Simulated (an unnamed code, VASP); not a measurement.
**ZnGaAsSe (GaAs/ZnSe(110) interface) in two plane-wave programs**

One calculation is typed for both programs; each brings its own data sets. How far apart do they land? Of the first pair: The structure shown is the start of the unnamed-code relaxation below; VASP solves that cell, so the two are compared at the walk's first step.

Main program and level: unnamed code; plane waves, with VASP 6.6.1 beside it; PBEsol.

### Step 1. The starting structure

The cell holds 32 atoms: 8 Ga, 8 As, 8 Zn and 8 Se. Cell: a = 3.997 Å, b = 5.653 Å, c = 31.909 Å, α = 90.0°, β = 90.0°, γ = 90.0°. The structure's axis is c.

### Step 2. The unnamed code: relaxation, PBEsol

The unnamed code runs on its default PAW (the set named soft_2) files.

The two programs are compared at the cell with which this relaxation starts, whose forces are those of its first step.

The input, input.yaml:

```yaml
crystal:
  lattice:
    - [3.997274634, 0.0, 0.0]
    - [0.0, 5.653, 0.0]
    - [0.0, 0.0, 31.9089693402]
  atoms:
    - { symbol: Ga, position: [0.0, 0.000169881, 0.0] }
    - { symbol: As, position: [0.5, 0.749830119, 0.0] }
    - { symbol: Ga, position: [0.5, 0.500169881, 0.062747985] }
    - { symbol: As, position: [0.0, 0.249830119, 0.062747985] }
    - { symbol: Ga, position: [0.0, 0.000169881, 0.12549597] }
    - { symbol: As, position: [0.5, 0.749830119, 0.12549597] }
    - { symbol: Ga, position: [0.5, 0.500169881, 0.1882439549] }
    - { symbol: As, position: [0.0, 0.249830119, 0.1882439549] }
    - { symbol: Ga, position: [0.0, 0.000169881, 0.2509919399] }
    - { symbol: As, position: [0.5, 0.749830119, 0.2509919399] }
    - { symbol: Ga, position: [0.5, 0.500169881, 0.3137399249] }
    - { symbol: As, position: [0.0, 0.249830119, 0.3137399249] }
    - { symbol: Ga, position: [0.0, 0.000169881, 0.3764879099] }
    - { symbol: As, position: [0.5, 0.749830119, 0.3764879099] }
    - { symbol: Ga, position: [0.5, 0.500169881, 0.4392358948] }
    - { symbol: As, position: [0.0, 0.249830119, 0.4392358948] }
    - { symbol: Zn, position: [0.0, 0.999398799, 0.5017358948] }
    - { symbol: Se, position: [0.5, 0.750601201, 0.5017358948] }
    - { symbol: Zn, position: [0.5, 0.499398799, 0.5639879099] }
    - { symbol: Se, position: [0.0, 0.250601201, 0.5639879099] }
    - { symbol: Zn, position: [0.0, 0.999398799, 0.6262399249] }
    - { symbol: Se, position: [0.5, 0.750601201, 0.6262399249] }
    - { symbol: Zn, position: [0.5, 0.499398799, 0.6884919399] }
    - { symbol: Se, position: [0.0, 0.250601201, 0.6884919399] }
    - { symbol: Zn, position: [0.0, 0.999398799, 0.7507439549] }
    - { symbol: Se, position: [0.5, 0.750601201, 0.7507439549] }
    - { symbol: Zn, position: [0.5, 0.499398799, 0.81299597] }
    - { symbol: Se, position: [0.0, 0.250601201, 0.81299597] }
    - { symbol: Zn, position: [0.0, 0.999398799, 0.875247985] }
    - { symbol: Se, position: [0.5, 0.750601201, 0.875247985] }
    - { symbol: Zn, position: [0.5, 0.499398799, 0.9375] }
    - { symbol: Se, position: [0.0, 0.250601201, 0.9375] }
hamiltonian:
  xc: pbesol
kpoints:
  mp_grid: { grid: [8, 6, 1] }
scf:
  occupations: { method: fermi_dirac, width: 0.01 }
  convergence: { dr2_threshold: 1.0e-09 }
output:
  eigenvalues: true
  write_potential: true
  write_density: true
  volumetric_format: npy
  elf: true
relax:
  cell: { fix: [a, b, alpha, beta, gamma] }
  f_tol: 0.01
  max_steps: 40
checkpoint:
  write: sol.run
  compress: false
  write_wavefunctions: false
```

Launch:

```console
$ dft run input.yaml --threads 8 --pin off --max-ram 16384MiB --backend cpu --events-out ev --progress --plain --runs-dir out
```

Numbers of over 12 decimals in the logs are rounded to 6 here.

The program printed:

```text
Engine: dft, x86_64-unknown-linux-gnu
Pseudopotentials: kind: paw
Pseudopotential: Ga, paw, valence charge 13, recommended cutoff 420 eV (normal), Ga.paw
Pseudopotential: As, paw, valence charge 15, recommended cutoff 420 eV (normal), As.paw
Pseudopotential: Zn, paw, valence charge 12, recommended cutoff 420 eV (normal), Zn.paw
Pseudopotential: Se, paw, valence charge 16, recommended cutoff 420 eV (normal), Se.paw
Functional definition: PBEsol
  exchange = pbesol_x
  correlation = pbesol_c
Crystal: 32 atoms, lattice volume = 721.034 Å³
Basis set: ecut = 420 eV, 14193 PW (Γ), exchange–correlation on 54×80×432 points (8 copies of the dense FFT grid, shifted against one another)
Bands: 269, of which v1, the nominal top of the filled ones, is band 224 counted from 1 (223 counted from 0)
Symmetry: 4 space group operations
Space group: Pmn21 (ITA 31), of the structure as read, at distance tolerance 9.0e-5 Å
k-points: 20 of 48 (time reversal used)
Non-local potential: Ga, projectors of the file, l = 0: 2, l = 1: 2, l = 2: 3, l = 3: 1
Non-local potential: As, projectors of the file, l = 0: 2, l = 1: 2, l = 2: 3, l = 3: 1
Non-local potential: Zn, projectors of the file, l = 0: 2, l = 1: 2, l = 2: 3, l = 3: 1
Non-local potential: Se, projectors of the file, l = 0: 2, l = 1: 2, l = 2: 3, l = 3: 1
PAW form: soft (Blöchl's): semilocal exchange-correlation on the pseudo side does not see the compensation charge
PAW frozen core: Ga, regenerated for the run's functional, and the local potential with it (the file was generated under x = pbe(κ = 0.804, μ = 0.219515), c = pbe(β = 0.066725))
PAW frozen core: As, regenerated for the run's functional, and the local potential with it (the file was generated under x = pbe(κ = 0.804, μ = 0.219515), c = pbe(β = 0.066725))
PAW frozen core: Zn, regenerated for the run's functional, and the local potential with it (the file was generated under x = pbe(κ = 0.804, μ = 0.219515), c = pbe(β = 0.066725))
PAW frozen core: Se, regenerated for the run's functional, and the local potential with it (the file was generated under x = pbe(κ = 0.804, μ = 0.219515), c = pbe(β = 0.066725))
PAW one-centre angular grid: Ga, 590 points (default); XC on 64 Gauss nodes
PAW one-centre angular grid: As, 590 points (default); XC on 64 Gauss nodes
PAW one-centre angular grid: Zn, 590 points (default); XC on 64 Gauss nodes
PAW one-centre angular grid: Se, 590 points (default); XC on 64 Gauss nodes
Initial density: superposition of atomic densities (neutral atoms: chi_scale 0, normalization atom), corrected by the library's trained network
Initial wavefunctions: pseudopotential atomic-orbital guess
Functional: x = pbesol(κ = 0.804, μ = 0.123457), c = pbesol(β = 0.046)
SCF iter   1: F=—  HF=-138106.290874 eV  |F-HF|=—  |Δ(HF+E_count)|=         —  Δρ=3.75e-3  dr2=1.38e-1  ethr=1.77e-3  ⟨swp⟩=6.0  Hψ=20101  notcnv=0  defer=13
preconditioner: auto → Resta (q_TF=auto, 2.520 Å⁻¹)  ε∞=4.4  [insulator: Δε(μ)=0.366 eV  Ē_g=12.654 eV  σ=0.010 eV  W_gap=1.00  n_scr=206 (ndim 8)  ℏωp=23.5 eV  f_vac=0.101  D(μ)=0.00/eV (n_scr^D=0)  ε∞_Penn≈4.4]
SCF iter   2: F=—  HF=-138106.243496 eV  |F-HF|=—  |Δ(HF+E_count)|=   4.74e-2  Δρ=1.55e-3  dr2=2.92e-2  ethr=3.08e-5  ⟨swp⟩=2.0  Hψ=8086  notcnv=0  defer=774
SCF iter   3: F=—  HF=-138106.239693 eV  |F-HF|=—  |Δ(HF+E_count)|=   3.80e-3  Δρ=1.06e-3  dr2=8.45e-3  ethr=6.53e-6  ⟨swp⟩=2.3  Hψ=6801  notcnv=0  defer=774
SCF iter   4: F=—  HF=-138106.238332 eV  |F-HF|=—  |Δ(HF+E_count)|=   1.36e-3  Δρ=3.84e-4  dr2=1.33e-3  ethr=1.89e-6  ⟨swp⟩=2.0  Hψ=6492  notcnv=0  defer=774
SCF iter   5: F=—  HF=-138106.238656 eV  |F-HF|=—  |Δ(HF+E_count)|=   3.24e-4  Δρ=1.43e-4  dr2=2.69e-4  ethr=2.98e-7  ⟨swp⟩=2.0  Hψ=6557  notcnv=0  defer=774
SCF iter   6: F=—  HF=-138106.238819 eV  |F-HF|=—  |Δ(HF+E_count)|=   1.63e-4  Δρ=7.36e-5  dr2=8.22e-5  ethr=6.00e-8  ⟨swp⟩=2.0  Hψ=6526  notcnv=0  defer=774
SCF iter   7: F=—  HF=-138106.238798 eV  |F-HF|=—  |Δ(HF+E_count)|=   2.14e-5  Δρ=2.11e-5  dr2=2.47e-6  ethr=1.84e-8  ⟨swp⟩=2.0  Hψ=7486  notcnv=0  defer=774
SCF iter   8: F=—  HF=-138106.238986 eV  |F-HF|=—  |Δ(HF+E_count)|=   1.89e-4  Δρ=1.27e-5  dr2=7.60e-7  ethr=5.50e-10  ⟨swp⟩=2.0  Hψ=9821  notcnv=0  defer=774
SCF iter   9: F=—  HF=-138106.238986 eV  |F-HF|=—  |Δ(HF+E_count)|=   5.94e-8  Δρ=4.24e-6  dr2=8.86e-8  ethr=1.70e-10  ⟨swp⟩=2.0  Hψ=7482  notcnv=0  defer=774
SCF iter  10: F=—  HF=-138106.238986 eV  |F-HF|=—  |Δ(HF+E_count)|=   8.63e-8  Δρ=1.89e-6  dr2=1.95e-8  ethr=1.98e-11  ⟨swp⟩=2.0  Hψ=9085  notcnv=0  defer=774
SCF iter  11: F=—  HF=-138106.238986 eV  |F-HF|=—  |Δ(HF+E_count)|=   2.01e-8  Δρ=5.65e-7  dr2=2.56e-9  ethr=4.35e-12  ⟨swp⟩=2.0  Hψ=7685  notcnv=0  defer=774
[...]
k-point 2: bands = [... 220 lower, 6.8606, 6.8614, 6.8930, 6.9398, 9.0712, 9.0854, 9.4688, 9.4873, ... 41 higher]
  k-point 19: bands = [... 220 lower, 6.4989, 6.4989, 6.5892, 6.5892, 8.9785, 8.9785, 9.8561, 9.8561, ... 41 higher]
--- Relaxed structure (4 steps of the walk, 4 accepted, 1 SCFs on fresh bases) ---
  F+E_penalty+E_count = -138106.32257529 eV   max|allowed force component| = 5.318e-3 eV/Å   (the final SCF, on the basis selected at the relaxed cell)
  cell:  # Å, volume = 721.4822 Å³
    - [3.997274634, 0.0, 0.0]
    - [0.0, 5.653, 0.0]
    - [0.0, 0.0, 31.928803]
  atoms:
    - { symbol: Ga, position: [0, 0.000243977, 0.00217044] }
    - { symbol: As, position: [0.500000, 0.754888, -0.000662937] }
    - { symbol: Ga, position: [0.500000, 0.515270, 0.062839] }
    - { symbol: As, position: [0, 0.264580, 0.062761] }
    - { symbol: Ga, position: [0, 0.013085, 0.125390] }
    - { symbol: As, position: [0.500000, 0.762775, 0.125762] }
    - { symbol: Ga, position: [0.500000, 0.513145, 0.188440] }
    - { symbol: As, position: [0, 0.262956, 0.188106] }
    - { symbol: Ga, position: [0, 0.013145, 0.250796] }
    - { symbol: As, position: [0.500000, 0.762956, 0.251130] }
    - { symbol: Ga, position: [0.500000, 0.513085, 0.313846] }
    - { symbol: As, position: [0, 0.262775, 0.313474] }
    - { symbol: Ga, position: [0, 0.015270, 0.376397] }
    - { symbol: As, position: [0.500000, 0.764580, 0.376475] }
    - { symbol: Ga, position: [0.500000, 0.500244, 0.437065] }
    - { symbol: As, position: [0, 0.254888, 0.439899] }
    - { symbol: Zn, position: [0, 0.998472, 0.500224] }
    - { symbol: Se, position: [0.500000, 0.742870, 0.502015] }
    - { symbol: Zn, position: [0.500000, 0.485165, 0.563964] }
    - { symbol: Se, position: [0, 0.237045, 0.564291] }
    - { symbol: Zn, position: [0, 0.986801, 0.626498] }
    - { symbol: Se, position: [0.500000, 0.737873, 0.626051] }
    - { symbol: Zn, position: [0.500000, 0.486908, 0.688321] }
    - { symbol: Se, position: [0, 0.237921, 0.688676] }
    - { symbol: Zn, position: [0, 0.986908, 0.750915] }
    - { symbol: Se, position: [0.500000, 0.737921, 0.750560] }
    - { symbol: Zn, position: [0.500000, 0.486801, 0.812737] }
    - { symbol: Se, position: [0, 0.237873, 0.813185] }
    - { symbol: Zn, position: [0, 0.985165, 0.875272] }
    - { symbol: Se, position: [0.500000, 0.737045, 0.874944] }
    - { symbol: Zn, position: [0.500000, 0.498472, 0.939012] }
    - { symbol: Se, position: [0, 0.242870, 0.937221] }
```

Wall time 9.5 min (8 threads of Intel Xeon at 2.70GHz, shared host); peak memory 8 GiB.

In the SCF lines HF is the Harris–Foulkes energy and dr2 the Hartree energy of the density residual, in eV; the loop may stop once dr2 is under the threshold and the program's other checks hold. Hψ counts applications of the Hamiltonian.

### Step 3. VASP: single point, PBEsol, start cell, pair 1

The same cell, functional, mesh and smearing now go to VASP, with its own data sets.

Lines of VASP's logs that name or quote its potential files are left out.

The input, INCAR:

```
SYSTEM = ZnGaAsSe
PREC = Accurate
ENCUT = 400
EDIFF = 1E-06
NELM = 120
ISMEAR = -1
SIGMA = 0.01
LREAL = Auto
ALGO = Normal
GGA = PS
NBANDS = 168
LORBIT = 11
LWAVE = .FALSE.
LCHARG = .FALSE.
ISIF = 2
LASPH = .TRUE.
GGA_COMPAT = .FALSE.
EFERMI = MIDGAP
KPAR = 4
```

The input, POSCAR:

```
ZnGaAsSe
1.0
    3.9972750000      0.0000000000      0.0000000000
    0.0000000000      5.6530000000      0.0000000000
    0.0000000000      0.0000000000     31.9089690000
Ga As Zn Se
8 8 8 8
Direct
    0.0000000000      0.0001698213      0.0000000000
    0.4999998749      0.5001698213      0.0627480004
    0.0000000000      0.0001698213      0.1254959695
    0.4999998749      0.5001698213      0.1882439699
    0.0000000000      0.0001698213      0.2509919390
    0.4999998749      0.5001698213      0.3137399394
    0.0000000000      0.0001698213      0.3764879085
    0.4999998749      0.5001698213      0.4392359089
    0.4999998749      0.7498301787      0.0000000000
    0.0000000000      0.2498301787      0.0627480004
    0.4999998749      0.7498301787      0.1254959695
    0.0000000000      0.2498301787      0.1882439699
    0.4999998749      0.7498301787      0.2509919390
    0.0000000000      0.2498301787      0.3137399394
    0.4999998749      0.7498301787      0.3764879085
    0.0000000000      0.2498301787      0.4392359089
    0.0000000000      0.9993987263      0.5017358912
    0.4999998749      0.4993987263      0.5639879183
    0.0000000000      0.9993987263      0.6262399453
    0.4999998749      0.4993987263      0.6884919409
    0.0000000000      0.9993987263      0.7507439679
    0.4999998749      0.4993987263      0.8129959636
    0.0000000000      0.9993987263      0.8752479906
    0.4999998749      0.4993987263      0.9375000176
    0.4999998749      0.7506012737      0.5017358912
    0.0000000000      0.2506012737      0.5639879183
    0.4999998749      0.7506012737      0.6262399453
    0.0000000000      0.2506012737      0.6884919409
    0.4999998749      0.7506012737      0.7507439679
    0.0000000000      0.2506012737      0.8129959636
    0.4999998749      0.7506012737      0.8752479906
    0.0000000000      0.2506012737      0.9375000176
```

The input, KPOINTS:

```
Automatic mesh
0
Gamma
8 6 1
0 0 0
```

The projector-augmented-wave data sets are Ga_d, As, Zn and Se (PBE family, release 64).

Launch:

```console
$ mpirun -np 4 vasp_std
```

The program printed:

```text
[banner, memory and clock lines left out]
running    4 mpi-ranks, on    1 nodes
[...]
|                                                                             |
|               ----> ADVICE to this user running VASP <----                  |
|                                                                             |
|     You enforced a specific xc type in the INCAR file but a different       |
|     [... a line on the potential file left out ...]
|     I HOPE YOU KNOW WHAT YOU ARE DOING!                                     |
|                                                                             |

 LDA part: xc-table for (Slater+PW92), standard interpolation
 POSCAR, INCAR and KPOINTS ok, starting setup
[...]
entering main loop
       N       E                     dE             d eps       ncg     rms          rms(c)
DAV:   1     0.301773909885E+04    0.30177E+04   -0.10077E+05  6896   0.190E+03
DAV:   2     0.575098582685E+03   -0.24426E+04   -0.23677E+04  6832   0.556E+02
DAV:   3    -0.610198813036E+02   -0.63612E+03   -0.59869E+03  8240   0.212E+02
DAV:   4    -0.125834794048E+03   -0.64815E+02   -0.63545E+02  7536   0.660E+01
[...]
DAV:  16    -0.126640374210E+03   -0.40465E-05   -0.40253E-05  8224   0.496E-02    0.655E-03
DAV:  17    -0.126640374973E+03   -0.76299E-06   -0.12042E-05  6880   0.307E-02    0.436E-03
DAV:  18    -0.126640375161E+03   -0.18805E-06   -0.40176E-06  5280   0.123E-02
   1 F= -.12664038E+03 E0= -.12664038E+03  d E =-.188882E-10
```

Parts of OUTCAR (step 3):

```text
  Total       -0.4341247     -0.4776957      0.2562822      0.0000000      0.0000000      0.0000000
  in kB       -0.9646490     -1.0614661      0.5694731      0.0000000      0.0000000      0.0000000
  external PRESSURE =      -0.4855473 kB  Pullay stress =       0.0000000 kB

 POSITION                                       TOTAL-FORCE (eV/Angst)
 -----------------------------------------------------------------------------------
      0.00000      0.00096      0.00000         0.000000     -0.337845      0.408620
      1.99864      2.82746      2.00222         0.000000      0.103762      0.025704
      0.00000      0.00096      4.00445         0.000000     -0.063414      0.022851
      1.99864      2.82746      6.00667         0.000000      0.007481     -0.006522
      0.00000      0.00096      8.00889         0.000000      0.007481      0.006522
      1.99864      2.82746     10.01112         0.000000     -0.063414     -0.022851
      0.00000      0.00096     12.01334         0.000000      0.103762     -0.025704
      1.99864      2.82746     14.01557         0.000000     -0.337845     -0.408620
      1.99864      4.23879      0.00000         0.000000      0.010815     -0.335396
      0.00000      1.41229      2.00222         0.000000      0.143188     -0.124716
      1.99864      4.23879      4.00445         0.000000     -0.001238      0.043856
      0.00000      1.41229      6.00667         0.000000      0.019374     -0.026902
      1.99864      4.23879      8.00889         0.000000      0.019374      0.026902
      0.00000      1.41229     10.01112         0.000000     -0.001238     -0.043856
[...]
-----------------------------------------------------------------------------------
    total drift:                                0.002022     -0.010662     -0.000156

  FREE ENERGIE OF THE ION-ELECTRON SYSTEM (eV)
  ---------------------------------------------------
  free  energy   TOTEN  =      -126.6403751614 eV

  energy  without entropy=     -126.6403751614  energy(sigma->0) =     -126.64037516

[... 3 further parts left out ...]
[key lines of the parts left out:]
E-fermi :   3.3174
```

The run ends at a pressure of -0.05 GPa, with forces up to 0.53 eV/Å.

### Step 4. Side by side

Known differences besides the potentials themselves: the data sets hold 448 valence electrons in the unnamed code (on its default PAW (the set named soft_2) files) and 288 in VASP; the cutoff is 420 eV in the unnamed code and 400 eV in VASP (PREC = Accurate, projectors in real space); the unnamed code makes its cores anew for this functional, VASP keeps those of its PBE data sets. Total energies have different zeros and are not compared.

Forces on 10 of the 32 atoms, those with the largest forces and the largest differences (eV/Å; atoms numbered as in POSCAR):

```tsv
atom	unnamed code x, y, z	VASP x, y, z
Ga1	0.000, -0.338, 0.408	0.000, -0.338, 0.409
Ga8	0.000, -0.338, -0.408	0.000, -0.338, -0.409
As9	0.000, 0.010, -0.336	0.000, 0.011, -0.335
As10	0.000, 0.143, -0.118	0.000, 0.143, -0.125
As11	0.000, -0.002, 0.037	0.000, -0.001, 0.044
As14	0.000, -0.002, -0.037	0.000, -0.001, -0.044
As16	0.000, 0.010, 0.336	0.000, 0.011, 0.335
Zn17	0.000, 0.310, -0.319	0.000, 0.315, -0.323
Zn24	0.000, 0.310, 0.319	0.000, 0.315, 0.323
Se25	0.000, -0.070, 0.240	0.000, -0.076, 0.240
```

The forces differ by 2.1 meV/Å r.m.s., which is 1.7 % of the r.m.s. force of 0.124 eV/Å (both taken over all components).

### Step 5. The unnamed code: relaxation, PBEsol

This run makes the geometry at which the two programs are then compared.

The structure compared here is the end of the unnamed-code relaxation.

This is the run of step 2 again, met here at its other cell.

(Continued in part 2 of 2.)

[Lines on the potential files, build, host, timing and source positions are cut from VASP's logs without a mark.]

[Logs are printed without paths, hosts, clocks, repeated set-up lines and the standing remarks that a program may print on its own settings, such as how far it seeks lower states.]

[Hosts, paths, dates, database ids (printed as entryN), source tags and the programs' standing remarks are cut or masked in the printed files.]

[VASP runs that did not converge can be left out without a line of their own.]
